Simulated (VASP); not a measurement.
Calculation: PBE GGA, VASP's PBE PAW potentials (set 64) (plane waves; VASP).

The input files of a VASP run:

**KPOINTS**
```
Automatic mesh
0
Gamma
1 1 1
0 0 0
```

**POSCAR**
```
C31Si32
1
    8.7583314357     0.0000000000     0.0000000000
    0.0000000000     8.7583314357     0.0000000000
    0.0000000000     0.0000000000     8.7583314357
Si C
32 31
Direct
  0.4986597571   0.9987825122   0.9994445692
  0.7493593038   0.2505167005   0.9986021698
  0.7491583869   0.9975321979   0.2491182737
  0.0010030320   0.9989119550   0.0001400799
  0.2489558544   0.2486481923   0.9994977162
  0.5006325208   0.4992967759   0.9983735704
  0.7513610674   0.7510706005   0.9993624770
  0.2486352850   0.9986066736   0.2469428790
  0.4929254576   0.2432686601   0.2420776435
  0.7568247647   0.5072026338   0.2418243694
  0.5009275659   0.9975648457   0.5003038889
  0.7593108904   0.2405152011   0.5095435672
  0.7516394193   0.9983054014   0.7503236195
  0.0012080984   0.5011729527   0.9994057439
  0.2491219706   0.7508676798   0.9998999593
  0.0022420614   0.2507417664   0.2491747937
  0.2476928876   0.4992081303   0.2490483021
  0.5006727634   0.7523311210   0.2489883962
  0.0019080863   0.9980362416   0.5027372306
  0.2480504373   0.2507876920   0.5002312296
  0.4924948385   0.5075601686   0.5071969230
  0.7492493947   0.7520044740   0.5002904160
  0.2493953846   0.9989541439   0.7494289651
  0.5007421366   0.2506948975   0.7510668641
  0.7492378058   0.4991613470   0.7511388692
  0.0014722039   0.7513884276   0.2468039031
  0.0022053570   0.4989724634   0.5001878647
  0.2484726047   0.7514812719   0.5023921880
  0.0015796886   0.2483036153   0.7503509753
  0.2489591578   0.5012106790   0.7498623853
  0.4986790050   0.7510472347   0.7500029147
  0.0009317072   0.7505752159   0.7494062648
  0.6264440532   0.1259094779   0.1255493517
  0.8739263646   0.3733875319   0.1255008152
  0.8746951635   0.1250824916   0.3730380083
  0.1248539105   0.1251295410   0.1246193329
  0.3759643949   0.3765796344   0.1253065769
  0.6233716659   0.6241628734   0.1251954180
  0.8747926585   0.8750132252   0.1245533548
  0.3760107723   0.1257023157   0.3764965355
  0.8742548310   0.6240815028   0.3763689549
  0.6236007441   0.1255170381   0.6245365498
  0.8743266553   0.3763288567   0.6245299949
  0.8751844441   0.1246552725   0.8751014863
  0.1250686428   0.6248067816   0.1244656442
  0.3750631441   0.8749422337   0.1245331620
  0.1250256390   0.3748903370   0.3747331543
  0.3754675184   0.6245535909   0.3728006939
  0.6249943550   0.8747726116   0.3747204571
  0.1255104583   0.1249632767   0.6248131479
  0.3763150602   0.3735109683   0.6239790355
  0.6265055879   0.6237267701   0.6240199650
  0.8749897805   0.8744711323   0.6248326729
  0.3750989953   0.1249270058   0.8745037578
  0.6250686919   0.3748001742   0.8748549281
  0.8750560239   0.6248476132   0.8745062679
  0.1250756454   0.8749074987   0.3745415990
  0.1248693821   0.6246485850   0.6246135477
  0.3752687862   0.8749968270   0.6246723017
  0.1251608595   0.3748866686   0.8746619972
  0.3749606477   0.6249685582   0.8748203136
  0.6250072978   0.8748835360   0.8747447037
  0.1249679313   0.8749071972   0.8745232592
```

### INCAR
```
! general
SYSTEM     = C31Si32
PREC       = Normal
ENCUT      = 400
LREAL      = Auto
LASPH      = T
ISYM       = 0
NELECT     = 254.0

! electronic loop
EDIFF      = 1E-6
NELM       = 100
NELMIN     = 4
ALGO       = Fast

! smearing
ISMEAR     = 0
SIGMA      = 0.05

! functional
GGA        = PE

! spin
ISPIN      = 2
MAGMOM     = 63*0.0317
NUPDOWN    = 2

! output
LWAVE      = T
LCHARG     = F
LORBIT     = 11

! other
LHYPERFINE = T
```

POTCAR, in this order: Si C (PBE.64 set). Program: vasp_gam. Read from the step before: WAVECAR.

The run wrote:

### OSZICAR
```
       N       E                     dE             d eps       ncg     rms          rms(c)
DAV:   1    -0.447271577060E+03   -0.44727E+03   -0.88922E-06   808   0.747E-03    0.221E-03
RMM:   2    -0.447271576986E+03    0.74117E-07   -0.15796E-06   415   0.305E-03    0.139E-03
RMM:   3    -0.447271576972E+03    0.13446E-07   -0.44235E-07   482   0.139E-03    0.766E-04
RMM:   4    -0.447271576977E+03   -0.45766E-08   -0.10802E-07   328   0.706E-04
   1 F= -.44727158E+03 E0= -.44727085E+03  d E =-.145029E-02  mag=     2.0000
```

OUTCAR:
```
------------------------ aborting loop because EDIFF is reached ----------------------------------------
  FORCE on cell =-STRESS in cart. coord.  units (eV):
  Direction    XX          YY          ZZ          XY          YZ          ZX
  --------------------------------------------------------------------------------------
  Total       15.0384742     15.1467682     13.4739658     -0.2342772     -0.2512207      0.2172945
  in kB       35.8632985     36.1215547     32.1323060     -0.5586971     -0.5991036      0.5181972
  external PRESSURE =      34.7057197 kB  Pullay stress =       0.0000000 kB
  volume of cell :      671.84
      direct lattice vectors                 reciprocal lattice vectors
     8.758331436  0.000000000  0.000000000     0.114176999  0.000000000  0.000000000
     0.000000000  8.758331436  0.000000000     0.000000000  0.114176999  0.000000000
     0.000000000  0.000000000  8.758331436     0.000000000  0.000000000  0.114176999
 POSITION                                       TOTAL-FORCE (eV/Angst)
 -----------------------------------------------------------------------------------
      4.36743      8.74767      8.75347         0.019914      0.007901      0.004320
      6.56314      2.19411      8.74609        -0.000100     -0.008041     -0.001517
      6.56138      8.73672      2.18186        -0.007964     -0.003423      0.012610
      0.00878      8.74880      0.00123        -0.008937      0.009943     -0.002368
      2.18044      2.17774      8.75393        -0.002224      0.004034     -0.009229
      4.38471      4.37301      8.74409         0.006550     -0.000073      0.003310
      6.58067      6.57813      8.75275        -0.010310     -0.004663      0.000495
      2.17763      8.74613      2.16281        -0.001868     -0.003443      0.015664
      4.31720      2.13063      2.12020        -0.003310     -0.028077     -0.005391
      6.62852      4.44225      2.11798         0.018074      0.012500     -0.002906
      4.38729      8.73700      4.38183        -0.000399      0.003200     -0.014610
      6.65030      2.10651      4.46275        -0.007459      0.015471     -0.019579
      6.58311      8.74349      6.57158        -0.013694      0.012531     -0.003589
      0.01058      4.38944      8.75313        -0.008488     -0.012706      0.002996
      2.18189      6.57635      8.75746         0.000996     -0.008612      0.009020
      0.01964      2.19608      2.18236         0.007267     -0.002592      0.011789
      2.16938      4.37223      2.18125        -0.009475     -0.005438      0.011636
      4.38506      6.58917      2.18072         0.010300      0.001287      0.015025
      0.01671      8.74113      4.40314        -0.005332      0.007892     -0.026784
      2.17251      2.19648      4.38119        -0.013688     -0.005956     -0.004267
      4.31343      4.44538      4.44220        -0.006844      0.002281      0.003234
      6.56217      6.58630      4.38171        -0.003685      0.000763     -0.016750
      2.18429      8.74917      6.56375         0.000268      0.011487     -0.004924
      4.38567      2.19567      6.57809         0.006404     -0.011150      0.003717
      6.56207      4.37182      6.57872         0.010460     -0.002115     -0.003741
      0.01289      6.58091      2.16159        -0.003884     -0.006464      0.026180
      0.01932      4.37017      4.38081         0.007205      0.009307     -0.000412
      2.17621      6.58172      4.40012        -0.001954     -0.002630     -0.006256
      0.01384      2.17473      6.57182        -0.005764      0.008159     -0.011481
      2.18047      4.38977      6.56754        -0.005913      0.001217      0.007226
      4.36760      6.57792      6.56877         0.010917     -0.002741     -0.004686
      0.00816      6.57379      6.56355        -0.002515     -0.011762     -0.005213
      5.48660      1.10276      1.09960         0.010148     -0.001345     -0.007905
      7.65414      3.27025      1.09918         0.016215      0.003034     -0.007937
      7.66087      1.09551      3.26719         0.004228      0.010195     -0.005661
      1.09351      1.09593      1.09146         0.009230     -0.008292      0.005291
      3.29282      3.29821      1.09748        -0.015725      0.005104     -0.011510
      5.45970      5.46663      1.09650        -0.007366     -0.004130     -0.011438
      7.66172      7.66366      1.09088         0.014807     -0.000004      0.008095
      3.29323      1.10094      3.29748        -0.011544      0.000905     -0.003394
      7.65701      5.46591      3.29636         0.002766     -0.001057      0.003189
      5.46170      1.09932      5.46990        -0.010023     -0.007055      0.005227
      7.65764      3.29601      5.46984         0.008776      0.002446     -0.001010
      7.66516      1.09177      7.66443         0.002016      0.011739      0.002861
      1.09539      5.47226      1.09011         0.011158      0.006034      0.001936
      3.28493      7.66303      1.09070        -0.005680     -0.010596     -0.006784
      1.09502      3.28341      3.28204         0.009404     -0.006503     -0.005656
      3.28847      5.47005      3.26511        -0.003100     -0.008595     -0.009498
      5.47391      7.66155      3.28193         0.010184      0.005120     -0.000400
      1.09926      1.09447      5.47232        -0.002977      0.001806      0.001160
      3.29589      3.27133      5.46502        -0.012484     -0.008435      0.011822
      5.48714      5.46281      5.46537         0.006692      0.007904      0.019066
      7.66345      7.65891      5.47249         0.001456      0.003609     -0.000787
      3.28524      1.09415      7.65919        -0.007705      0.000475     -0.000235
      5.47456      3.28262      7.66227        -0.003125      0.011023     -0.002296
      7.66403      5.47262      7.65922        -0.004875     -0.000811     -0.002946
      1.09545      7.66273      3.28036        -0.001605      0.001223      0.000222
      1.09365      5.47088      5.47057         0.002805      0.004411      0.009765
      3.28673      7.66351      5.47109        -0.006489      0.000832      0.011768
      1.09620      3.28338      7.66058         0.001362      0.004709      0.004452
      3.28403      5.47368      7.66197        -0.003072      0.002351      0.004969
      5.47402      7.66252      7.66130        -0.003151     -0.008554     -0.005928
      1.09451      7.66273      7.65936         0.013127     -0.005630      0.010040
 -----------------------------------------------------------------------------------
    total drift:                                0.016244     -0.041875     -0.105586
  FREE ENERGIE OF THE ION-ELECTRON SYSTEM (eV)
  ---------------------------------------------------
  free  energy   TOTEN  =      -447.2715769767 eV

  energy  without entropy=     -447.2701266880  energy(sigma->0) =     -447.27085183

 total charge

# of ion       s       p       d       tot
------------------------------------------
    1        0.696   0.959   0.000   1.655
    2        0.695   0.969   0.000   1.664
    3        0.695   0.968   0.000   1.663
    4        0.693   0.966   0.000   1.659
    5        0.696   0.959   0.000   1.655
    6        0.695   0.969   0.000   1.664
    7        0.696   0.959   0.000   1.655
    8        0.696   0.958   0.000   1.654
    9        0.730   0.909   0.000   1.639
   10        0.730   0.909   0.000   1.640
   11        0.695   0.968   0.000   1.663
   12        0.732   0.914   0.000   1.646
   13        0.696   0.959   0.000   1.655
   14        0.696   0.958   0.000   1.654
   15        0.693   0.965   0.000   1.659
   16        0.695   0.968   0.000   1.663
   17        0.695   0.968   0.000   1.663
   18        0.695   0.969   0.000   1.664
   19        0.696   0.958   0.000   1.654
   20        0.695   0.968   0.000   1.663
   21        0.730   0.910   0.000   1.641
...
```
(Selected blocks of OUTCAR.)

At this cut-off the stress carries a Pulay error, which pulls relaxed volumes low. The cell is charged, with a uniform compensating background.  The supercell is sampled at Γ alone, which is coarse: total energies, pressure and levels can be off, energies of defects by several tenths of an eV.

The cell is a supercell with a defect, built from SiC (zinc blende): vac_C, charge -2. NUPDOWN = 2 forces a triplet, which needn't be the ground state: no singlet was run here for comparison. The spin is spread thinly over the cell, with only about 0.004 μB on each silicon atom next to the vacancy, so this isn't a spin localised at the defect.
